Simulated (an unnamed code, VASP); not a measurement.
# HfTe2 (2H HfTe2 monolayer): VASP beside the unnamed code, part 2 of 2

Wanted: the spread between two codes on one cell, functional and k mesh. Of the first pair: The structure shown is the start of the unnamed-code relaxation below; VASP solves that cell, so the two are compared at the walk's first step.

VASP 6.6.1 and the unnamed code.

So far. Step 4 (Comparison): The forces differ by 10 meV/Å r.m.s., which is 1.3 % of the r.m.s. force of 0.832 eV/Å (both taken over all components). Where the cell holds vacuum, a pressure given here is an average over it and none of the material. Step 5 (unnamed code: relaxation, PBE): This is the run of step 2 again, met here at its other cell.

## 7. Differences

What differs besides the data sets and the points named for the pairs above, as far as they apply: the data sets hold 58 valence electrons in the unnamed code (on its PAW soft_1 files) and 22 in VASP; the cutoff is 420 eV in the unnamed code and 500 eV in VASP; the unnamed code's pressure holds a Pulay correction, VASP's none. Total energies have different zeros and are not compared.

Compared:

| quantity | unnamed code | VASP | difference |
| --- | --- | --- | --- |
| pressure (GPa) | 0.00 | -0.07 | +0.07 |
| gap on the k mesh (eV) | 0.407 | 0.410 | -0.003 |

The largest component of a force difference here is 19 meV/Å. A gap on the mesh is an upper bound, since the band edges may lie between its points; neither run holds spin-orbit coupling, which can move the band edges of a compound of Hf. Where the cell holds vacuum, a pressure given here is an average over it and none of the material.

## 8. The unnamed code: relaxation, PBE

This run makes the geometry at which the two programs are then compared.

The structure compared here is the end of the unnamed-code relaxation.

The input, input.yaml:

```yaml
crystal:
  lattice:
    - [3.9290460252, 0.0, 0.0]
    - [-1.9645230126, 3.4026536705, 0.0]
    - [0.0, 0.0, 17.05]
  atoms:
    - { symbol: Hf, position: [0.0, 0.0, 0.5] }
    - { symbol: Te, position: [0.3333333333, 0.6666666667, 0.6080927843] }
    - { symbol: Te, position: [0.3333333333, 0.6666666667, 0.3919072157] }
kpoints:
  mp_grid: { grid: [7, 7, 1] }
scf:
  occupations: { method: fermi_dirac, width: 0.05 }
  max_iter: 100
  lower_state_search: "off"
hamiltonian:
  xc: pbe
  pseudopotentials: { kind: paw, paw: { folder: soft_1 } }
relax:
  adjacent_minimum: "off"
  f_tol: 0.01
  max_steps: 60
  cell: { fix: [c, alpha, beta] }
```

The run is started by

```console
$ dft run input.yaml --threads 4 --pin off --max-ram 10240MiB --backend cpu --events-out ev --progress --plain --runs-dir out
```

Numbers of over 12 decimals in the logs are rounded to 6 here.

Log:

```text
[...]
Crystal: 3 atoms, lattice volume = 227.945 Å³
Basis set: ecut = 420 eV, 4533 PW (Γ), exchange–correlation on 54×54×240 points (8 copies of the dense FFT grid, shifted against one another)
Bands: 35, of which v1, the nominal top of the filled ones, is band 29 counted from 1 (28 counted from 0)
Symmetry: 12 space group operations
[...]
k-points: 8 of 49 (time reversal used)
[...]
0.000000       0.000000      -0.015285
  P = ⅓ Tr σ = -0.0250 GPa (-0.250 kbar)
--- Relaxed structure (3 steps of the walk, 2 accepted, 1 SCFs on fresh bases) ---
[...]
cell:  # Å, volume = 227.0998 Å³
    - [3.921758, 0.0, 0.0]
    - [-1.960879, 3.396342, 0.0]
    - [0.0, 0.0, 17.05]
  atoms:
    - { symbol: Hf, position: [0, -2.878355989888598e-17, 0.5] }
    - { symbol: Te, position: [0.333333, 0.666667, 0.608376] }
    - { symbol: Te, position: [0.333333, 0.666667, 0.391624] }
[key lines of the parts left out:]
SCF converged after 6 iterations
Free energy (F): -29684.378746 eV
Fermi energy:    0.952089 eV
```

Wall time 5.9 s (4 threads of Arm Neoverse V1, shared host); peak memory 0.58 GiB.

## 9. VASP: single point, PBE, cell relaxed in part, pair 3

The same cell, functional, mesh and smearing now go to VASP, with its own data sets.

The input, INCAR:

```
SYSTEM = HfTe2
PREC = Accurate
ENCUT = 500
EDIFF = 1E-06
NELM = 120
ISMEAR = -1
SIGMA = 0.05
LREAL = .FALSE.
ALGO = Normal
GGA = PE
NBANDS = 17
LASPH = .TRUE.
LORBIT = 11
LWAVE = .FALSE.
LCHARG = .FALSE.
ISIF = 2
GGA_COMPAT = .FALSE.
EFERMI = MIDGAP
```

The input, POSCAR:

```
HfTe2
1.0
    3.9217584231      0.0000000000      0.0000000000
   -1.9608792115      3.3963424219      0.0000000000
    0.0000000000      0.0000000000     17.0500000000
Hf Te
1 2
Direct
    0.0000000000      0.0000000000      0.5000000000
    0.3333333333      0.6666666667      0.6083759945
    0.3333333333      0.6666666667      0.3916240055
```

The input, KPOINTS:

```
Automatic mesh
0
Gamma
7 7 1
0 0 0
```

PAW data sets: Hf_pv and Te (PBE family, release 64).

The run is started by

```console
$ mpirun -np 1 vasp_std
```

Log:

```text
[... set-up lines as in an earlier step ...]
 entering main loop
       N       E                     dE             d eps       ncg     rms          rms(c)
DAV:   1     0.831979594781E+02    0.83198E+02   -0.94638E+03   336   0.945E+02
DAV:   2    -0.121565481820E+02   -0.95355E+02   -0.93834E+02   354   0.160E+02
DAV:   3    -0.191545111371E+02   -0.69980E+01   -0.69623E+01   380   0.413E+01
DAV:   4    -0.193370801345E+02   -0.18257E+00   -0.18243E+00   446   0.718E+00
[...]
DAV:  20    -0.182759860430E+02   -0.63786E-05   -0.13915E-07   255   0.149E-03    0.140E-03
DAV:  21    -0.182759875215E+02   -0.14785E-05   -0.33479E-08   199   0.670E-04    0.229E-03
DAV:  22    -0.182759878255E+02   -0.30402E-06   -0.97528E-09   183   0.387E-04
   1 F= -.18275988E+02 E0= -.18275213E+02  d E =-.154912E-02
```

From OUTCAR (step 9):

```text
  Total       -0.1548490     -0.1548490     -0.1007645     -0.0000000      0.0000000      0.0000000
  in kB       -1.0924515     -1.0924515     -0.7108881     -0.0000000      0.0000000      0.0000000
  external PRESSURE =      -0.9652637 kB  Pullay stress =       0.0000000 kB

 POSITION                                       TOTAL-FORCE (eV/Angst)
 -----------------------------------------------------------------------------------
      0.00000      0.00000      8.52500         0.000000      0.000000      0.000000
     -0.00000      2.26423     10.37281        -0.000000      0.000000     -0.025423
     -0.00000      2.26423      6.67719         0.000000      0.000000      0.025423
 -----------------------------------------------------------------------------------
    total drift:                                0.000000     -0.000000     -0.000000

  FREE ENERGIE OF THE ION-ELECTRON SYSTEM (eV)
  ---------------------------------------------------
  free  energy   TOTEN  =       -18.2759878255 eV

  energy  without entropy=      -18.2744387026  energy(sigma->0) =      -18.27521326

[... 3 further parts left out ...]
[key lines of the parts left out:]
E-fermi :  -1.1963
```

## 10. Differences

What differs besides the data sets and the points named for the pairs above, as far as they apply: the data sets hold 58 valence electrons in the unnamed code (on its PAW soft_1 files) and 22 in VASP. Total energies have different zeros and are not compared.

Both answers:

| quantity | unnamed code | VASP | difference |
| --- | --- | --- | --- |
| pressure (GPa) | -0.03 | -0.10 | +0.07 |
| gap on the k mesh (eV) | 0.377 | 0.381 | -0.004 |

The largest component of a force difference here is 20 meV/Å. A gap on the mesh is an upper bound, since the band edges may lie between its points; neither run holds spin-orbit coupling, which can move the band edges of a compound of Hf. Where the cell holds vacuum, a pressure given here is an average over it and none of the material.

## 11. Summary of results

| Item | Value |
| --- | --- |
| r.m.s. force difference (single point, PBE, start cell, pair 1) | 1.3 % of the r.m.s. force |
| difference in gap on the k mesh (single point, PBE, cell relaxed in part, pair 2) | -0.0029 eV |
| r.m.s. force difference (single point, PBE, cell relaxed in part, pair 2) | 9.1 meV/Å |
| difference in gap on the k mesh (single point, PBE, cell relaxed in part, pair 3) | -0.0036 eV |
| r.m.s. force difference (single point, PBE, cell relaxed in part, pair 3) | 9.2 meV/Å |

What this shows: The r.m.s. force difference is 9.2 meV/Å (single point, PBE, cell relaxed in part, pair 3), within the 12 meV/Å picked in this series as the mark of a large difference. The data sets hold unlike numbers of valence electrons (58 in the unnamed code and 22 in VASP), so part of the differences may come from the potentials. 1 further pair of this series is not shown here. How closely two codes agree says nothing of how well the functional describes the real material.

[Lines on the potential files, build, host, timing and source positions are cut from VASP's logs without a mark.]

[Logs are printed without paths, hosts, clocks, repeated set-up lines and the standing remarks that a program may print on its own settings, such as how far it seeks lower states.]

[Hosts, paths, dates, database ids (printed as entryN), source tags and the programs' standing remarks are cut or masked in the printed files.]

[VASP runs that did not converge can be left out without a line of their own.]
